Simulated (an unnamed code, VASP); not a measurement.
**Cross-check of Mo2N between VASP and the unnamed code**

Aim: how closely do two programs agree when they are given the same cell, functional and k mesh? The cell is taken from a series of runs on this material, whose earlier steps may have relaxed, scaled, displaced or heated it; both programs get it as it stands.

Method: plane waves, with VASP 6.6.1 beside it; PBE, in the unnamed code.

## (1) The structure

The cell holds 3 atoms: 1 N and 2 Mo. Cell: a = 2.745 Å, b = 2.787 Å, c = 28.600 Å, α = 90.0°, β = 90.0°, γ = 119.5°. Vacuum lies along c.

Structure file:

```xyz
3
Lattice="2.7451 0.0000 0.0000 -1.3726 2.4259 0.0000 0.0000 0.0000 28.6000" Properties=species:S:1:pos:R:3
N     0.0000    0.0000   10.0000
Mo    0.0000    1.6035   11.4163
Mo    1.3726    0.8224    8.5837
```

## (2) VASP: zone-centre phonons, PBE

Second derivatives magnify differences that forces hide, and they need a tight electronic threshold.

Lines of VASP's logs that name or quote its potential files are left out.

Contents of INCAR:

```
SYSTEM = Mo2N
PREC = Accurate
ENCUT = 600
EDIFF = 1E-08
NELM = 120
ISMEAR = 1
SIGMA = 0.2
LREAL = .FALSE.
ALGO = Normal
GGA = PE
NBANDS = 22
LASPH = .TRUE.
LORBIT = 11
LWAVE = .FALSE.
LCHARG = .FALSE.
ISIF = 2
IBRION = 8
GGA_COMPAT = .FALSE.
NELMDL = -8
KPAR = 2
```

Contents of POSCAR:

```
Mo2N
1.0
    2.7451225334      0.0000000000      0.0000000000
   -1.3725612667      2.4258631126      0.0000000000
    0.0000000000      0.0000000000     28.6000000000
N Mo
1 2
Direct
    0.0000000000      0.0000000000      0.3496503497
    0.3304968076      0.6609936153      0.3991704964
    0.6695031924      0.3390063847      0.3001302030
```

Contents of KPOINTS:

```
Automatic mesh
0
Gamma
18 18 1
0 0 0
```

The projector-augmented-wave data sets are N and Mo_sv (PBE family, release 64).

The run is started by

```console
$ mpirun -np 2 vasp_std
```

Numbers of over 12 decimals in the logs are rounded to 6 here.

The log of the run:

```text
[banner, memory and clock lines left out]
running    2 mpi-ranks, on    1 nodes
 distrk:  each k-point on    1 cores,    2 groups
 distr:  one band on    1 cores,    1 groups

 POSCAR found type information on POSCAR N Mo
 POSCAR found :  2 types and       3 ions
 LDA part: xc-table for (Slater+PW92), standard interpolation
 POSCAR, INCAR and KPOINTS ok, starting setup
 FFT: planning ... GRIDC
 FFT: planning ... GRID_SOFT
 FFT: planning ... GRID
 WAVECAR not read
 entering main loop
       N       E                     dE             d eps       ncg     rms          rms(c)
DAV:   1     0.318158766203E+03    0.31816E+03   -0.19684E+04  5260   0.134E+03
DAV:   2    -0.116599698538E+02   -0.32982E+03   -0.31801E+03  5068   0.362E+02
DAV:   3    -0.310434647288E+02   -0.19383E+02   -0.18510E+02  5104   0.786E+01
DAV:   4    -0.317258144311E+02   -0.68235E+00   -0.66041E+00  5048   0.131E+01
DAV:   5    -0.317464999163E+02   -0.20685E-01   -0.20620E-01  5078   0.193E+00
DAV:   6    -0.317471162615E+02   -0.61635E-03   -0.61609E-03  5362   0.283E-01
DAV:   7    -0.317471254374E+02   -0.91759E-05   -0.91754E-05  5070   0.320E-02
DAV:   8    -0.317471256014E+02   -0.16406E-06   -0.16388E-06  5302   0.440E-03    0.292E+01
DAV:   9    -0.285496007928E+02    0.31975E+01   -0.21719E+01  4688   0.318E+01    0.836E+00
DAV:  10    -0.281962142849E+02    0.35339E+00   -0.39226E+00  4622   0.126E+01    0.670E+00
DAV:  11    -0.280274645388E+02    0.16875E+00   -0.87185E-01  4702   0.687E+00    0.544E-01
DAV:  12    -0.280253988087E+02    0.20657E-02   -0.38054E-02  4510   0.161E+00    0.247E-01
DAV:  13    -0.280245632987E+02    0.83551E-03   -0.28780E-03  5214   0.408E-01    0.813E-02
DAV:  14    -0.280243316583E+02    0.23164E-03   -0.49814E-04  4982   0.158E-01    0.469E-02
[...]
DAV:  22    -0.280245046307E+02   -0.14849E-04   -0.88703E-07  3522   0.237E-03    0.413E-04
DAV:  23    -0.280245099300E+02   -0.52992E-05   -0.19662E-07  3732   0.140E-03    0.343E-04
DAV:  24    -0.280245128795E+02   -0.29496E-05   -0.97945E-08  3470   0.725E-04    0.112E-04
DAV:  25    -0.280245139389E+02   -0.10593E-05   -0.38459E-08  3134   0.390E-04    0.615E-05
DAV:  26    -0.280245141158E+02   -0.17689E-06   -0.38116E-09  2850   0.172E-04    0.222E-05
DAV:  27    -0.280245141535E+02   -0.37737E-07   -0.33220E-10  2572   0.785E-05    0.473E-06
DAV:  28    -0.280245141664E+02   -0.12873E-07   -0.66023E-11  2572   0.456E-05    0.371E-06
DAV:  29    -0.280245141708E+02   -0.44179E-08    0.15761E-10  2308   0.288E-05
   1 F= -.28024514E+02 E0= -.28024372E+02  d E =-.427210E-03
 Linear response reoptimize wavefunctions to high precision
DAV:   1    -0.280245141715E+02   -0.65893E-09    0.23632E-10  2440   0.158E-05
DAV:   2    -0.280245141714E+02    0.29104E-10    0.25461E-10  2176   0.633E-06
 Linear response DOF=           6
 Linear response progress:
  Degree of freedom:   1/  6
       N       E                     dE             d eps       ncg     rms          rms(c)
RMM:   1    -0.237453636823E+00   -0.23745E+00    0.32496E-02  8434   0.229E+00
RMM:   2    -0.223832534633E+00    0.13621E-01   -0.19334E-02  6351   0.581E-01    0.248E-01
RMM:   3    -0.225051001881E+00   -0.12185E-02   -0.30140E-03  6888   0.197E-01    0.132E-01
RMM:   4    -0.226608326167E+00   -0.15573E-02   -0.63677E-04  6614   0.124E-01    0.262E-02
RMM:   5    -0.226675060048E+00   -0.66734E-04   -0.58970E-05  7572   0.321E-02    0.659E-03
RMM:   6    -0.226629031578E+00    0.46028E-04   -0.46399E-06  7198   0.812E-03    0.192E-03
RMM:   7    -0.226626201718E+00    0.28299E-05   -0.57421E-07  7227   0.267E-03    0.469E-04
RMM:   8    -0.226632235761E+00   -0.60340E-05   -0.40206E-07  7735   0.916E-04    0.154E-04
RMM:   9    -0.226632399640E+00   -0.16388E-06   -0.59637E-08  7427   0.229E-04    0.460E-05
RMM:  10    -0.226632169843E+00    0.22980E-06   -0.38273E-08  7673   0.809E-05    0.133E-05
RMM:  11    -0.226632120573E+00    0.49270E-07   -0.22815E-08  7511   0.288E-05    0.440E-06
RMM:  12    -0.226632112229E+00    0.83446E-08   -0.99834E-09  7242   0.946E-06    0.155E-06
 first order change of Fermi-energy   0.16407E-02
 force on displaced ion       1 direction 1 :  -4.105   0.000   0.000
 Linear response progress:
  Degree of freedom:   2/  6
       N       E                     dE             d eps       ncg     rms          rms(c)
[...]
RMM:   7    -0.226994283795E+00    0.33146E-04   -0.36461E-06  7372   0.990E-03    0.146E-03
RMM:   8    -0.226999567925E+00   -0.52841E-05   -0.13834E-07  6818   0.259E-03    0.497E-04
RMM:   9    -0.226999029477E+00    0.53845E-06   -0.22641E-08  7040   0.826E-04    0.237E-04
RMM:  10    -0.227000271845E+00   -0.12424E-05   -0.66314E-08  7507   0.340E-04    0.488E-05
RMM:  11    -0.227000503881E+00   -0.23204E-06   -0.59748E-08  7509   0.880E-05    0.140E-05
RMM:  12    -0.227000526991E+00   -0.23110E-07    0.79834E-09  7688   0.294E-05    0.675E-06
RMM:  13    -0.227000515216E+00    0.11775E-07   -0.61380E-09  6906   0.133E-05    0.210E-06
RMM:  14    -0.227000508184E+00    0.70321E-08    0.20922E-10  7103   0.587E-06    0.107E-06
 first order change of Fermi-energy  -0.68938E-02
 force on displaced ion       1 direction 2 :   0.000  -4.098   0.012
 Linear response progress:
  Degree of freedom:   3/  6
[...]
RMM:   4    -0.524034969236E+00    0.17354E-02   -0.17459E-03 15400   0.232E-01    0.426E-02
RMM:   5    -0.523829379151E+00    0.20559E-03   -0.38595E-04 16005   0.837E-02    0.429E-02
RMM:   6    -0.523781978143E+00    0.47401E-04   -0.20586E-04 14434   0.441E-02    0.779E-03
RMM:   7    -0.523900871406E+00   -0.11889E-03   -0.19108E-04 14779   0.218E-02    0.304E-03
RMM:   8    -0.523984851451E+00   -0.83980E-04   -0.13573E-04 14266   0.111E-02    0.915E-04
RMM:   9    -0.523990703447E+00   -0.58520E-05   -0.78132E-05 15831   0.542E-03    0.237E-04
RMM:  10    -0.523992901567E+00   -0.21981E-05   -0.51634E-05 16411   0.302E-03    0.160E-04
RMM:  11    -0.523994893746E+00   -0.19922E-05   -0.33371E-05 15561   0.187E-03    0.789E-05
RMM:  12    -0.523995299890E+00   -0.40614E-06   -0.20928E-05 16043   0.120E-03    0.266E-05
RMM:  13    -0.523995264723E+00    0.35167E-07   -0.13867E-05 16574   0.748E-04    0.428E-05
RMM:  14    -0.523995920492E+00   -0.65577E-06   -0.86900E-06 15010   0.516E-04    0.314E-05
[...]
RMM:  18    -0.523997048084E+00    0.11056E-06   -0.14869E-06 14261   0.103E-04    0.593E-06
RMM:  19    -0.523997083440E+00   -0.35356E-07   -0.10568E-06 16190   0.684E-05    0.677E-06
RMM:  20    -0.523996989889E+00    0.93551E-07   -0.66299E-07 13570   0.513E-05    0.135E-05
RMM:  21    -0.523997125040E+00   -0.13515E-06   -0.46930E-07 13279   0.397E-05    0.810E-06
RMM:  22    -0.523997225554E+00   -0.10051E-06   -0.28839E-07 15512   0.302E-05    0.326E-06
RMM:  23    -0.523997303820E+00   -0.78267E-07   -0.17694E-07 16065   0.213E-05    0.860E-07
RMM:  24    -0.523997290602E+00    0.13218E-07   -0.10481E-07 13800   0.121E-05    0.763E-07
RMM:  25    -0.523997281877E+00    0.87252E-08   -0.78450E-08  9413   0.822E-06    0.830E-07
 first order change of Fermi-energy  -0.15788E-02
 force on displaced ion       2 direction 1 :  -3.871   0.023  -0.005
 Linear response progress:
  Degree of freedom:   5/  6
       N       E                     dE             d eps       ncg     rms          rms(c)
RMM:   1    -0.732234063515E+00   -0.73223E+00    0.36934E+00  4195   0.206E+01
RMM:   2    -0.532289261171E+00    0.19994E+00   -0.30003E-01  5829   0.379E+00    0.200E-01
RMM:   3    -0.530325762136E+00    0.19635E-02   -0.12014E-02  7820   0.628E-01    0.110E-01
RMM:   4    -0.528804499725E+00    0.15213E-02   -0.20423E-03  8523   0.233E-01    0.609E-02
RMM:   5    -0.528806253990E+00   -0.17543E-05   -0.49499E-04  7977   0.100E-01    0.746E-02
RMM:   6    -0.528534578437E+00    0.27168E-03   -0.14571E-04  7516   0.573E-02    0.584E-03
RMM:   7    -0.528640633658E+00   -0.10606E-03   -0.33947E-05  8573   0.232E-02    0.300E-03
RMM:   8    -0.528680058697E+00   -0.39425E-04   -0.12386E-05  8295   0.791E-03    0.181E-03
RMM:   9    -0.528721858403E+00   -0.41800E-04   -0.99853E-06  7801   0.491E-03    0.392E-04
RMM:  10    -0.528718392375E+00    0.34660E-05   -0.55115E-06  8114   0.245E-03    0.191E-04
RMM:  11    -0.528721047919E+00   -0.26555E-05   -0.35701E-06  9012   0.144E-03    0.101E-04
RMM:  12    -0.528720566020E+00    0.48190E-06   -0.21588E-06  8319   0.825E-04    0.443E-05
RMM:  13    -0.528720779003E+00   -0.21298E-06   -0.15480E-06  8725   0.532E-04    0.338E-05
RMM:  14    -0.528721364945E+00   -0.58594E-06   -0.78262E-07  8178   0.363E-04    0.167E-05
RMM:  15    -0.528721495506E+00   -0.13056E-06   -0.58885E-07  9289   0.232E-04    0.158E-05
RMM:  16    -0.528721788711E+00   -0.29320E-06   -0.34654E-07  7913   0.164E-04    0.816E-06
RMM:  17    -0.528721921052E+00   -0.13234E-06   -0.14437E-07  8817   0.110E-04    0.302E-06
RMM:  18    -0.528722014784E+00   -0.93732E-07   -0.98705E-08  8821   0.735E-05    0.181E-06
RMM:  19    -0.528722057255E+00   -0.42471E-07   -0.85141E-08  9007   0.499E-05    0.131E-06
RMM:  20    -0.528722051149E+00    0.61059E-08   -0.59830E-08  8204   0.331E-05    0.140E-06
 first order change of Fermi-energy   0.62494E-01
 force on displaced ion       2 direction 2 :   0.000  -3.454   0.185
 Linear response progress:
  Degree of freedom:   6/  6
       N       E                     dE             d eps       ncg     rms          rms(c)
RMM:   1    -0.103767861018E+01   -0.10377E+01    0.35461E+00  4289   0.205E+01
RMM:   2    -0.832306355144E+00    0.20537E+00   -0.32577E-01  5946   0.371E+00    0.556E-01
RMM:   3    -0.833398143595E+00   -0.10918E-02   -0.88395E-03  7524   0.530E-01    0.354E-01
RMM:   4    -0.845398908483E+00   -0.12001E-01   -0.11975E-02  7483   0.464E-01    0.640E-01
RMM:   5    -0.832537066946E+00    0.12862E-01   -0.43237E-03  6528   0.323E-01    0.265E-02
RMM:   6    -0.832518869644E+00    0.18197E-04   -0.39941E-04  7911   0.805E-02    0.978E-03
RMM:   7    -0.832532714686E+00   -0.13845E-04   -0.31500E-05  7981   0.263E-02    0.609E-03
RMM:   8    -0.832551618432E+00   -0.18904E-04   -0.14672E-05  8110   0.118E-02    0.278E-03
RMM:   9    -0.832556728142E+00   -0.51097E-05   -0.11906E-05  8795   0.612E-03    0.106E-03
RMM:  10    -0.832554199733E+00    0.25284E-05   -0.53391E-06  7848   0.289E-03    0.254E-04
RMM:  11    -0.832552769029E+00    0.14307E-05   -0.41940E-06  8190   0.161E-03    0.131E-04
RMM:  12    -0.832553281572E+00   -0.51254E-06   -0.18511E-06  7741   0.106E-03    0.856E-05
RMM:  13    -0.832553719180E+00   -0.43761E-06   -0.16304E-06  8506   0.686E-04    0.450E-05
RMM:  14    -0.832553971759E+00   -0.25258E-06   -0.11117E-06  8014   0.442E-04    0.264E-05
RMM:  15    -0.832554421070E+00   -0.44931E-06   -0.76841E-07  7950   0.320E-04    0.125E-05
RMM:  16    -0.832554510449E+00   -0.89380E-07   -0.47004E-07  8490   0.197E-04    0.979E-06
RMM:  17    -0.832554655752E+00   -0.14530E-06   -0.33676E-07  8259   0.148E-04    0.671E-06
RMM:  18    -0.832554748607E+00   -0.92855E-07   -0.25066E-07  7880   0.112E-04    0.461E-06
RMM:  19    -0.832554812728E+00   -0.64121E-07   -0.16030E-07  7743   0.876E-05    0.270E-06
RMM:  20    -0.832554855898E+00   -0.43169E-07   -0.13934E-07  8209   0.504E-05    0.174E-06
RMM:  21    -0.832554874442E+00   -0.18544E-07   -0.73202E-08  7982   0.311E-05    0.175E-06
RMM:  22    -0.832554893319E+00   -0.18877E-07   -0.76516E-08  8016   0.223E-05    0.148E-06
RMM:  23    -0.832554913998E+00   -0.20679E-07   -0.41679E-08  7495   0.171E-05    0.517E-07
RMM:  24    -0.832554912114E+00    0.18837E-08   -0.35955E-08  7270   0.110E-05    0.606E-07
 first order change of Fermi-energy  -0.30685E+00
 force on displaced ion       2 direction 3 :   0.000   0.216 -10.569
 Linear response finished
```

Hardware: 2 MPI ranks of Intel Xeon 6975P-C (Granite Rapids), shared host.

From OUTCAR (step 2):

```text
ion  position               nearest neighbor table
   1  0.000  0.000  0.350-   3 2.14   2 2.14   3 2.14   2 2.14   3 2.14   2 2.14
   2  0.330  0.661  0.399-   1 2.14   1 2.14   1 2.14   3 3.24   3 3.24   3 3.28
   3  0.670  0.339  0.300-   1 2.14   1 2.14   1 2.14   2 3.24   2 3.24   2 3.28

  LATTYP: Found a base centered orthorhombic cell.
 ALAT       =     2.7451225334
 B/A-ratio  =     1.7673987832
 C/A-ratio  =    10.4184784657

 Subroutine GETGRP returns: Found  4 space group operations
 (whereof  2 operations were pure point group operations)

The static configuration has the point symmetry C_1h.
 The point group associated with its full space group is C_2h.

 Found     91 irreducible k-points:

   k-points           NKPTS =     91   k-points in BZ     NKDIM =     91   number of bands    NBANDS=     22

   dimension x,y,z NGX =    24 NGY =   24 NGZ =  240
   dimension x,y,z NGXF=    48 NGYF=   48 NGZF=  480

   ENCUT  =  600.0 eV  44.10 Ry    6.64 a.u.   5.48  5.57 57.12*2*pi/ulx,y,z

   NELECT =      33.0000    total number of electrons

 k-points in reciprocal lattice and weights: Automatic mesh
   0.00000000  0.00000000  0.00000000       0.003
   0.05555556  0.00000000  0.00000000       0.012
   0.11111111  0.00000000  0.00000000       0.012
   0.16666667  0.00000000  0.00000000       0.012
   0.22222222  0.00000000  0.00000000       0.012
   0.27777778  0.00000000  0.00000000       0.012
   0.33333333 -0.00000000  0.00000000       0.012
   0.38888889  0.00000000  0.00000000       0.012
   0.44444444  0.00000000  0.00000000       0.012
[...]
0.11111111  0.44444444  0.00000000       0.006
   0.00000000  0.50000000  0.00000000       0.003

 average (electrostatic) potential at core
       1 -72.1013       2 -83.7914       3 -83.7914

  Total        1.4728949      0.4389515      0.0596885      0.0000000     -0.0028247      0.0000000
  in kB       12.3904839      3.6926066      0.5021196      0.0000000     -0.0237622      0.0000000
  external PRESSURE =       5.5284033 kB  Pullay stress =       0.0000000 kB

  energy-cutoff  :      600.00
  volume of cell :      190.46
      direct lattice vectors                 reciprocal lattice vectors
     2.745122533  0.000000000  0.000000000     0.364282464  0.206112207  0.000000000
    -1.372561267  2.425863113  0.000000000     0.000000000  0.412224414  0.000000000
     0.000000000  0.000000000 28.600000000     0.000000000  0.000000000  0.034965035

 POSITION                                       TOTAL-FORCE (eV/Angst)
 -----------------------------------------------------------------------------------
      0.00000      0.00000     10.00000         0.000000      0.000000      0.000000
     -0.00000      1.60348     11.41628         0.000000     -0.000967      0.043325
      1.37256      0.82238      8.58372         0.000000      0.000967     -0.043325
 -----------------------------------------------------------------------------------
    total drift:                                0.000000      0.000003     -0.000058

 Eigenvectors and eigenvalues of the dynamical matrix
 ----------------------------------------------------

   1 f  =   17.359611 THz   109.073653 2PiTHz  579.054292 cm-1    71.793550 meV
             X         Y         Z           dx          dy          dz
      0.000000  0.000000 10.000000     0.000000   -0.001050    0.965396
     -0.000000  1.603480 11.416276     0.000000   -0.000001   -0.184404
      1.372561  0.822383  8.583724    -0.000000   -0.000001   -0.184404

   2 f  =    8.766386 THz    55.080828 2PiTHz  292.415165 cm-1    36.254843 meV
             X         Y         Z           dx          dy          dz
      0.000000  0.000000 10.000000    -0.965592   -0.000000    0.000000
     -0.000000  1.603480 11.416276     0.183890    0.000000    0.000000
      1.372561  0.822383  8.583724     0.183890    0.000000    0.000000

   3 f  =    8.757045 THz    55.022137 2PiTHz  292.103581 cm-1    36.216212 meV
             X         Y         Z           dx          dy          dz
      0.000000  0.000000 10.000000     0.000000   -0.965814   -0.001202
     -0.000000  1.603480 11.416276    -0.000000    0.183304   -0.000396
      1.372561  0.822383  8.583724    -0.000000    0.183304   -0.000396

   4 f  =    5.779582 THz    36.314185 2PiTHz  192.786106 cm-1    23.902420 meV
             X         Y         Z           dx          dy          dz
      0.000000  0.000000 10.000000     0.000000   -0.000000   -0.000000
     -0.000000  1.603480 11.416276    -0.000000   -0.034066    0.706286
      1.372561  0.822383  8.583724     0.000000    0.034066   -0.706286

   5 f  =    3.810867 THz    23.944386 2PiTHz  127.116851 cm-1    15.760474 meV
             X         Y         Z           dx          dy          dz
      0.000000  0.000000 10.000000    -0.000000    0.000000   -0.000000
     -0.000000  1.603480 11.416276    -0.707107   -0.000000   -0.000000
      1.372561  0.822383  8.583724     0.707107    0.000000   -0.000000

   6 f  =    3.521083 THz    22.123616 2PiTHz  117.450680 cm-1    14.562022 meV
             X         Y         Z           dx          dy          dz
      0.000000  0.000000 10.000000    -0.000000    0.000000    0.000000
     -0.000000  1.603480 11.416276    -0.000000    0.706286    0.034066
      1.372561  0.822383  8.583724     0.000000   -0.706286   -0.034066

   7 f/i=    0.002038 THz     0.012807 2PiTHz    0.067993 cm-1     0.008430 meV
             X         Y         Z           dx          dy          dz
      0.000000  0.000000 10.000000     0.000000    0.114966   -0.233989
     -0.000000  1.603480 11.416276     0.000000    0.300779   -0.612820
      1.372561  0.822383  8.583724     0.000000    0.300779   -0.612820

   8 f/i=    0.006522 THz     0.040978 2PiTHz    0.217544 cm-1     0.026972 meV
             X         Y         Z           dx          dy          dz
      0.000000  0.000000 10.000000    -0.260060   -0.000000   -0.000000
     -0.000000  1.603480 11.416276    -0.682777   -0.000000   -0.000000
      1.372561  0.822383  8.583724    -0.682777   -0.000000   -0.000000

   9 f/i=    0.016475 THz     0.103518 2PiTHz    0.549561 cm-1     0.068137 meV
             X         Y         Z           dx          dy          dz
      0.000000  0.000000 10.000000    -0.000000    0.232346    0.115146
     -0.000000  1.603480 11.416276    -0.000000    0.613132    0.300744
      1.372561  0.822383  8.583724    -0.000000    0.613132    0.300744

 ELASTIC MODULI CONTR FROM IONIC RELAXATION (kBar)
 Direction    XX          YY          ZZ          XY          YZ          ZX
 --------------------------------------------------------------------------------
 XX        -293.7393   -290.8610   -339.3824     -0.0000     55.8011      0.0000
 YY        -290.8610   -478.6056   -433.7000     -0.0000    -45.1214      0.0000
 ZZ        -339.3824   -433.7000   -442.1412     -0.0000     13.0487      0.0000
 XY          -0.0000     -0.0000     -0.0000    -17.1164     -0.0000     49.3090
 YZ          55.8011    -45.1214     13.0487     -0.0000    -63.4628      0.0000
 ZX           0.0000      0.0000      0.0000     49.3090      0.0000   -142.0502
 --------------------------------------------------------------------------------
```

This run has no spin polarisation, so a moment on Mo, if there is one, isn't seen. Its electron count is odd, so without a moment it is a metal by construction.

(Part 1 of 2 ends here.)

[Lines on the potential files, build, host, timing and source positions are cut from VASP's logs without a mark.]

[Logs are printed without paths, hosts, clocks, repeated set-up lines and the standing remarks that a program may print on its own settings, such as how far it seeks lower states.]

[Hosts, paths, dates, database ids (printed as entryN), source tags and the programs' standing remarks are cut or masked in the printed files.]

[VASP runs that did not converge can be left out without a line of their own.]
